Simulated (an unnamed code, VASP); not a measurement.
# ZrSe2 (1T-ZrSe2 bilayer, AA): VASP beside the unnamed code, part 2 of 2

Wanted: the spread between two codes on one cell, functional and k mesh. Of the first pair: The structure shown is the start of the unnamed-code relaxation below; VASP solves that cell, so the two are compared at the walk's first step.

VASP 6.6.1 and the unnamed code.

So far: The structure; the unnamed code: relaxation, PBE with D3(BJ); VASP: single point, PBE with D3(BJ), start cell, pair 1.

### 3. VASP: single point, PBE with D3(BJ), start cell, pair 1 (continued)

Level of this step: PBE with D3(BJ); plane waves and PAW (Se, Zr_sv) (VASP).

Numbers of over 12 decimals in the logs are rounded to 6 here.

OUTCAR, selected parts (step 3):

```text
ion  position               nearest neighbor table
   1  0.667  0.333  0.402-   5 2.79   5 2.80   5 2.80
   2  0.333  0.667  0.470-   5 2.79   5 2.80   5 2.80
   3  0.667  0.333  0.530-   6 2.79   6 2.80   6 2.80
   4  0.333  0.667  0.598-   6 2.79   6 2.80   6 2.80
   5  0.000  0.000  0.436-   2 2.79   1 2.79   2 2.80   2 2.80   1 2.80   1 2.80
   6  0.000  0.000  0.564-   3 2.79   4 2.79   3 2.80   3 2.80   4 2.80   4 2.80

  LATTYP: Found a hexagonal cell.
 ALAT       =     3.8000000000
 C/A-ratio  =    13.4280768421

 Subroutine GETGRP returns: Found 12 space group operations
 (whereof 12 operations were pure point group operations)

The static configuration has the point symmetry D_3d.

 Found     19 irreducible k-points:

   k-points           NKPTS =     19   k-points in BZ     NKDIM =     19   number of bands    NBANDS=     30

   dimension x,y,z NGX =    28 NGY =   28 NGZ =  336
   dimension x,y,z NGXF=    56 NGYF=   56 NGZF=  672

   ENCUT  =  400.0 eV  29.40 Ry    5.42 a.u.   6.20  6.20 83.21*2*pi/ulx,y,z

   NELECT =      48.0000    total number of electrons

 k-points in reciprocal lattice and weights: Automatic mesh
   0.00000000  0.00000000  0.00000000       0.007
   0.08333333 -0.00000000  0.00000000       0.042
   0.16666667 -0.00000000  0.00000000       0.042
   0.25000000  0.00000000  0.00000000       0.042
   0.33333333 -0.00000000  0.00000000       0.042
   0.41666667 -0.00000000  0.00000000       0.042
   0.50000000  0.00000000  0.00000000       0.021
   0.08333333  0.08333333  0.00000000       0.042
   0.16666667  0.08333333  0.00000000       0.083
[...]
0.33333333  0.25000000  0.00000000       0.083
   0.33333333  0.33333333  0.00000000       0.014

 dipolmoment           0.000000      0.000000     -0.000000 electrons x Angstroem

 average (electrostatic) potential at core
       1 -60.7498       2 -60.8001       3 -60.8001       4 -60.7498       5 -87.9113
       6 -87.9113

 E-fermi :  -3.0566

 k-point     1 :       0.0000    0.0000    0.0000
  band No.  band energies     occupation
    ...
     20      -3.9654      2.00000
     21      -3.1466      1.71669
     22      -3.1466      1.71669
     23      -3.0639      1.07278
     24      -3.0639      1.07277
     25      -2.0507      0.00000
     26      -2.0507      0.00000
     27      -2.0418      0.00000
     28      -2.0418      0.00000
     29      -1.9891      0.00000
    ...

 k-point     2 :       0.0833   -0.0000    0.0000
  band No.  band energies     occupation
    ...
     20      -3.9196      2.00000
     21      -3.6683      1.99999
     22      -3.6255      1.99998
     23      -3.3738      1.99650
     24      -3.2852      1.97955
     25      -2.0771      0.00000
     26      -2.0391      0.00000
     27      -1.8184      0.00000
     28      -1.8093      0.00000
     29      -1.7748      0.00000
    ...

 k-point     3 :       0.1667   -0.0000    0.0000
  band No.  band energies     occupation
    ...
     20      -4.6171      2.00000
     21      -4.2753      2.00000
     22      -3.8261      2.00000
     23      -3.7430      2.00000
     24      -3.6447      1.99998
     25      -2.2592      0.00000
     26      -2.2080      0.00000
     27      -1.4755      0.00000
     28      -1.4379      0.00000
     29      -1.4167      0.00000
    ...

 Edisp (eV)   -1.83830

  Total      -6.04753    -6.04753   -10.30803    -0.00000     0.00000     0.00000
  in kB     -15.18425   -15.18426   -25.88159    -0.00000     0.00000     0.00000
  external pressure =      -18.75 kB  Pullay stress =        0.00 kB

  energy-cutoff  :      400.00
  volume of cell :      638.11
      direct lattice vectors                 reciprocal lattice vectors
     3.800000000  0.000000000  0.000000000     0.263157895  0.151934260  0.000000000
    -1.900000000  3.290897000  0.000000000     0.000000000  0.303868520  0.000000000
     0.000000000  0.000000000 51.026692000     0.000000000  0.000000000  0.019597586

 POSITION                                       TOTAL-FORCE (eV/Angst)
 -----------------------------------------------------------------------------------
      1.90000      1.09697     20.50000        -0.000000      0.000000      1.406237
      0.00000      2.19393     23.96335        -0.000000      0.000000     -1.329900
      1.90000      1.09697     27.06335         0.000000      0.000000      1.329900
      0.00000      2.19393     30.52669         0.000000     -0.000000     -1.406237
      0.00000      0.00000     22.23167         0.000000      0.000000      0.038158
      0.00000      0.00000     28.79502         0.000000      0.000000     -0.038158
 -----------------------------------------------------------------------------------
    total drift:                               -0.000000      0.000000     -0.000000

  FREE ENERGIE OF THE ION-ELECTRON SYSTEM (eV)
  ---------------------------------------------------
  free  energy   TOTEN  =       -40.6288484681 eV

  energy  without entropy=      -40.6240852030  energy(sigma->0) =      -40.62646684

 vacuum level on the upper side and lower side of the slab         2.390         2.390

 total charge
# of ion       s       p       d       tot
------------------------------------------
    1        1.467   2.335   0.022   3.824
    2        1.468   2.332   0.023   3.823
    3        1.468   2.332   0.023   3.823
    4        1.467   2.335   0.022   3.824
    5        2.158   5.991   1.376   9.525
    6        2.158   5.991   1.376   9.525
--------------------------------------------------
tot         10.185  21.317   2.844  34.346

[... 3 further parts left out ...]
```

### 4. Side by side

Known differences besides the potentials themselves: the unnamed code cuts the interaction across the vacuum, VASP repeats the sheet with a dipole correction (LDIPOL); the data sets hold 88 valence electrons in the unnamed code (on its default PAW (the set named soft_2) files) and 48 in VASP; the cutoff is 420 eV in the unnamed code and 400 eV in VASP. Total energies have different zeros and are not compared.

Forces (eV/Å; atoms numbered as in POSCAR):

| atom | unnamed code x, y, z | VASP x, y, z |
| --- | --- | --- |
| Se1 | 0.000, 0.000, 1.419 | 0.000, 0.000, 1.406 |
| Se2 | 0.000, 0.000, -1.343 | 0.000, 0.000, -1.330 |
| Se3 | 0.000, 0.000, 1.343 | 0.000, 0.000, 1.330 |
| Se4 | 0.000, 0.000, -1.419 | 0.000, 0.000, -1.406 |
| Zr5 | 0.000, 0.000, 0.038 | 0.000, 0.000, 0.038 |
| Zr6 | 0.000, 0.000, -0.038 | 0.000, 0.000, -0.038 |

The forces differ by 6.0 meV/Å r.m.s., which is 0.9 % of the r.m.s. force of 0.645 eV/Å (both taken over all components). Where the cell holds vacuum, a pressure given here is an average over it and none of the material.

### 5. The unnamed code: relaxation, PBE with D3(BJ)

This run makes the geometry at which the two programs are then compared.

The structure compared here is the end of the unnamed-code relaxation.

This is the run of step 2 again, met here at its other cell.

### 6. VASP: single point, PBE with D3(BJ), relaxed cell, pair 2

The same cell, functional, mesh and smearing now go to VASP, with its own data sets.

Contents of INCAR:

```
SYSTEM = ZrSe2
PREC = Accurate
ENCUT = 400
EDIFF = 1E-06
NELM = 120
ISMEAR = -1
SIGMA = 0.05
LREAL = .FALSE.
ALGO = Normal
GGA = PE
IVDW = 12
NBANDS = 30
LASPH = .TRUE.
LORBIT = 11
LWAVE = .FALSE.
LCHARG = .FALSE.
ISIF = 2
LDIPOL = .TRUE.
IDIPOL = 3
DIPOL = 0.5 0.5 0.5
LVHAR = .TRUE.
GGA_COMPAT = .FALSE.
EFERMI = MIDGAP
NELMDL = -8
KPAR = 2
```

Contents of POSCAR:

```
ZrSe2
1.0
    3.7449178351      0.0000000000      0.0000000000
   -1.8724589175      3.2431939803      0.0000000000
    0.0000000000      0.0000000000     51.0266923310
Se Zr
4 2
Direct
    0.6666666667      0.3333333333      0.4093689847
    0.3333333333      0.6666666667      0.4719501040
    0.6666666667      0.3333333333      0.5280498960
    0.3333333333      0.6666666667      0.5906310153
    0.0000000000      0.0000000000      0.4406978864
    0.0000000000      0.0000000000      0.5593021136
```

Contents of KPOINTS:

```
Automatic mesh
0
Gamma
12 12 1
0 0 0
```

The projector-augmented-wave data sets are Se and Zr_sv (PBE family, release 64).

The run is started by

```sh
mpirun -np 2 vasp_std
```

Output:

```text
[banner, memory and clock lines left out]
running    2 mpi-ranks, on    1 nodes
[...]
LDA part: xc-table for (Slater+PW92), standard interpolation
 [... a notice as in an earlier step ...]

 POSCAR, INCAR and KPOINTS ok, starting setup
[...]
entering main loop
       N       E                     dE             d eps       ncg     rms          rms(c)
DAV:   1     0.394012575003E+03    0.39401E+03   -0.17174E+04  1444   0.967E+02
DAV:   2     0.107483372608E+02   -0.38326E+03   -0.37429E+03  1658   0.253E+02
DAV:   3    -0.386765760801E+02   -0.49425E+02   -0.48989E+02  1574   0.871E+01
DAV:   4    -0.421716328707E+02   -0.34951E+01   -0.34842E+01  1944   0.203E+01
[...]
DAV:  25    -0.391211212778E+02   -0.35525E-05   -0.11820E-07   708   0.712E-04    0.759E-05
DAV:  26    -0.391211226043E+02   -0.13265E-05   -0.46057E-08   642   0.507E-04    0.565E-05
DAV:  27    -0.391211231704E+02   -0.56616E-06   -0.20795E-08   570   0.349E-04
   1 F= -.41135030E+02 E0= -.41134353E+02  d E =-.135360E-02
```

Hardware: 2 MPI ranks of Intel Xeon Platinum 8375C at 2.90GHz (Ice Lake), shared host.

Parts of OUTCAR (step 6):

```text
 Edisp (eV)   -2.01391

  Total       0.02829     0.02829     0.04055     0.00000     0.00000     0.00000
  in kB       0.07314     0.07314     0.10482     0.00000     0.00000     0.00000
  external pressure =        0.08 kB  Pullay stress =        0.00 kB

 POSITION                                       TOTAL-FORCE (eV/Angst)
 -----------------------------------------------------------------------------------
      1.87246      1.08106     20.88875         0.000000      0.000000     -0.018979
     -0.00000      2.16213     24.08205         0.000000      0.000000      0.019253
      1.87246      1.08106     26.94464        -0.000000      0.000000     -0.019253
     -0.00000      2.16213     30.13795        -0.000000      0.000000      0.018979
      0.00000      0.00000     22.48736         0.000000     -0.000000     -0.000934
      0.00000      0.00000     28.53934         0.000000      0.000000      0.000934
 -----------------------------------------------------------------------------------
    total drift:                                0.000000      0.000000     -0.000000

  FREE ENERGIE OF THE ION-ELECTRON SYSTEM (eV)
  ---------------------------------------------------
  free  energy   TOTEN  =       -41.1350296650 eV

  energy  without entropy=      -41.1336760680  energy(sigma->0) =      -41.13435287

[... 1 part as in an earlier step ...]

[... 2 further parts left out ...]
[key lines of the parts left out:]
E-fermi :  -2.9433
```

### 7. Differences

What differs besides the data sets and the points named for the pairs above, as far as they apply: the data sets hold 88 valence electrons in the unnamed code (on its default PAW (the set named soft_2) files) and 48 in VASP. Total energies have different zeros and are not compared.

Both answers:

| quantity | unnamed code | VASP | difference |
| --- | --- | --- | --- |
| gap on the k mesh (eV) | 0.267 | 0.266 | +0.001 |

The largest component of a force difference here is 20 meV/Å. A gap on the mesh is an upper bound, since the band edges may lie between its points. Where the cell holds vacuum, a pressure given here is an average over it and none of the material.

### 8. Results

* r.m.s. force difference (single point, PBE with D3(BJ), start cell, pair 1): 0.93 % of the r.m.s. force
* difference in gap on the k mesh (single point, PBE with D3(BJ), relaxed cell, pair 2): 0.0015 eV
* r.m.s. force difference (single point, PBE with D3(BJ), relaxed cell, pair 2): 9.1 meV/Å

The r.m.s. force difference is 9.1 meV/Å (single point, PBE with D3(BJ), relaxed cell, pair 2), within the 12 meV/Å picked in this series as the mark of a large difference. The data sets hold unlike numbers of valence electrons (88 in the unnamed code and 48 in VASP), so part of the differences may come from the potentials. Such differences can come from data sets, numerical settings and the points named under the comparisons, not from the functional's error against experiment.

[Lines on the potential files, build, host, timing and source positions are cut from VASP's logs without a mark.]

[Logs are printed without paths, hosts, clocks, repeated set-up lines and the standing remarks that a program may print on its own settings, such as how far it seeks lower states.]

[Hosts, paths, dates, database ids (printed as entryN), source tags and the programs' standing remarks are cut or masked in the printed files.]

[VASP runs that did not converge can be left out without a line of their own.]
